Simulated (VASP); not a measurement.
Here is a VASP 6.6.1 calculation.

Contents of INCAR:

```
  PREC = Accurate
  ENCUT = 520
  EDIFF = 1E-7
  ISMEAR = 0
  SIGMA = 0.1
  LREAL = False
  LASPH = True
  NELM = 150
  ALGO = Normal
  ISIF = 2
  LWAVE = False
  LCHARG = False
  ISPIN = 2
  MAGMOM = 1 0 0
  LORBIT = 11
  LMAXMIX = 4
  LDIPOL = True
  IDIPOL = 3
  DIPOL = 0.5 0.5 0.500
  GGA = PE
  IVDW = 12
  NBANDS = 24
```

The input KPOINTS:

```
Automatic mesh
0
Gamma
  6 6 1
```

The input POSCAR:

```
MoSeS
1.0
    3.6167078400      0.0000000000      0.0000000000
   -1.8083539200      3.1321608675      0.0000000000
    0.0000000000      0.0000000000     32.0000000000
Mo S Se
1 1 1
Direct
    0.0000000000      0.0000000000      0.5000000000
    0.3333333333      0.6666666667      0.5479304806
    0.6666666667      0.3333333333      0.4520695194
```

Potentials or basis: VASP PAW PBE potentials, release 64 (Mo_sv, S, Se).

Run with:

```bash
$ cat potpaw_PBE.64/Mo_sv/POTCAR potpaw_PBE.64/S/POTCAR potpaw_PBE.64/Se/POTCAR > POTCAR
$ mpirun -np 1 vasp_std > vasp.out
```

Task: What does it give for the band gap on the k mesh?

Result: None (metal or under the smearing width).

Task: What does it give for the net moment?

Result: 0.00 μB per cell.

Task: Estimate the largest force.

Result: 1.645 eV/Å.

Task: Estimate the dispersion energy per atom.

Result: -0.268 eV.

Forces in eV/Å, atoms in the order of the input:
```
Mo   0.000  0.000  1.645
S    0.000  0.000 -1.602
Se   0.000  0.000 -0.043
```

The PBE+D3(BJ) single point behind this (3 atoms in its input) took 4.8 min of wall time on one MPI rank of Intel Xeon Platinum 8488C (Sapphire Rapids). The host was shared with other jobs.
